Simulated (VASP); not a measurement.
Calculation: PBE GGA, VASP's PBE PAW potentials (set 64) (plane waves; VASP).

VASP input:

INCAR:
```
SYSTEM = Cu3Au
SIGMA = 0.1   # width (eV)
EDIFF = 1E-7   # SCF stop (eV)
LASPH = T   # aspherical one-centre terms
LWAVE = F
LREAL = F   # projection in real space or not
GGA = PE
ENCUT = 480   # plane-wave cut-off (eV)
PSTRESS = 150   # kbar
LMAXMIX = 6   # l cut-off of mixed one-centre charges
NELM = 100   # most electronic steps
PREC = Accurate
ALGO = Normal   # blocked Davidson
ISIF = 3   # ions, shape and volume
LCHARG = F
NSW = 40   # most ionic steps
ISMEAR = 1   # Methfessel-Paxton
EDIFFG = -0.01   # ionic stop
IBRION = 2   # conjugate gradients
```

File KPOINTS:
```
kpoints
0
Gamma
 8 8 8
0 0 0
```

POSCAR:
```
Cu3Au
1.0
  3.6780229598   0.0000000000   0.0000000000
  0.0000000000   3.6780229598   0.0000000000
  0.0000000000   0.0000000000   3.6780229598
Cu Au
3 1
Cartesian
  0.0000000000   1.8390114799   1.8390114799
  1.8390114799   0.0000000000   1.8390114799
  1.8390114799   1.8390114799   0.0000000000
  0.0000000000   0.0000000000   0.0000000000
```

POTCAR, in this order: Cu Au (PBE.64 set). Program: vasp_std.

Output

File OUTCAR:
```
 ion  position               nearest neighbor table
   1  0.000  0.500  0.500-   2 2.60   3 2.60   4 2.60   3 2.60   4 2.60   2 2.60   4 2.60   4 2.60
                             2 2.60   3 2.60   3 2.60   2 2.60
   2  0.500  0.000  0.500-   1 2.60   3 2.60   4 2.60   3 2.60   4 2.60   1 2.60   3 2.60   3 2.60
                             1 2.60   4 2.60   4 2.60   1 2.60
   3  0.500  0.500  0.000-   1 2.60   2 2.60   4 2.60   1 2.60   2 2.60   2 2.60   4 2.60   2 2.60
                             1 2.60   4 2.60   1 2.60   4 2.60
   4  0.000  0.000  0.000-   1 2.60   2 2.60   3 2.60   1 2.60   2 2.60   1 2.60   3 2.60   1 2.60
                             2 2.60   3 2.60   2 2.60   3 2.60
  LATTYP: Found a simple cubic cell.
 ALAT       =     3.6780229598
 Subroutine PRICEL returns:
 Original cell was already a primitive cell.
 Subroutine GETGRP returns: Found 48 space group operations
The static configuration has the point symmetry O_h .
The dynamic configuration has the point symmetry O_h .
 Subroutine INISYM returns: Found 48 space group operations
 Subroutine IBZKPT returns following result:
 Found     35 irreducible k-points:

 Following reciprocal coordinates:
            Coordinates               Weight
  0.000000  0.000000  0.000000      1.000000
  0.125000  0.000000  0.000000      6.000000
  0.250000  0.000000  0.000000      6.000000
...
```

### OSZICAR
```
       N       E                     dE             d eps       ncg     rms          rms(c)
DAV:   1     0.341737575230E+03    0.34174E+03   -0.19671E+04  1916   0.264E+03
DAV:   2     0.145595182968E+02   -0.32718E+03   -0.31778E+03  1820   0.433E+02
DAV:   3    -0.161953835326E+02   -0.30755E+02   -0.29268E+02  2258   0.171E+02
DAV:   4    -0.170864935091E+02   -0.89111E+00   -0.87913E+00  2558   0.321E+01
DAV:   5    -0.170983111101E+02   -0.11818E-01   -0.11798E-01  2682   0.289E+00    0.168E+01
DAV:   6    -0.153894915863E+02    0.17088E+01   -0.24805E+01  2062   0.114E+02    0.712E+00
DAV:   7    -0.144448066246E+02    0.94468E+00   -0.65452E+00  2248   0.832E+01    0.564E+00
DAV:   8    -0.144119809002E+02    0.32826E-01   -0.42678E-01  2678   0.951E+00    0.351E+00
DAV:   9    -0.144084209465E+02    0.35600E-02   -0.28226E-01  2814   0.129E+01    0.195E+00
DAV:  10    -0.143829684886E+02    0.25452E-01   -0.12555E-01  2958   0.932E+00    0.181E-01
DAV:  11    -0.143837393578E+02   -0.77087E-03   -0.10286E-02  2620   0.116E+00    0.196E-01
DAV:  12    -0.143836127127E+02    0.12665E-03   -0.33647E-04  2728   0.232E-01    0.580E-02
DAV:  13    -0.143835942348E+02    0.18478E-04   -0.12851E-04  2706   0.130E-01    0.787E-03
DAV:  14    -0.143835937020E+02    0.53274E-06   -0.96932E-06  2240   0.427E-02    0.455E-03
DAV:  15    -0.143835937849E+02   -0.82866E-07   -0.15469E-07  1226   0.767E-03
   1 F= -.97253310E+01 E0= -.97242507E+01  d E =-.972533E+01
```

### OUTCAR
```
------------------------ aborting loop because EDIFF is reached ----------------------------------------
  FORCE on cell =-STRESS in cart. coord.  units (eV):
  Direction    XX          YY          ZZ          XY          YZ          ZX
  --------------------------------------------------------------------------------------
  Total        4.6417126      4.6417126      4.6417126      0.0000000      0.0000000     -0.0000000
  in kB      149.4670716    149.4670716    149.4670716      0.0000000      0.0000000     -0.0000000
  external PRESSURE =      -0.5329284 kB  Pullay stress =     150.0000000 kB
  volume of cell :       49.76
      direct lattice vectors                 reciprocal lattice vectors
     3.678022960  0.000000000  0.000000000     0.271885198  0.000000000  0.000000000
     0.000000000  3.678022960  0.000000000     0.000000000  0.271885198  0.000000000
     0.000000000  0.000000000  3.678022960     0.000000000  0.000000000  0.271885198
  FREE ENERGIE OF THE ION-ELECTRON SYSTEM (eV)
  ---------------------------------------------------
  free  energy   TOTEN  =       -14.3835937849 eV

  energy  without entropy=      -14.3803530194  energy(sigma->0) =      -14.38251353
  enthalpy is  TOTEN    =        -9.7253310004 eV   P V=        4.6582627845

 reached required accuracy - stopping structural energy minimisation
```
(Selected blocks of OUTCAR.)

The compound is Cu3Au in the L1_2 structure. It was relaxed first under an external pressure of 15 GPa.
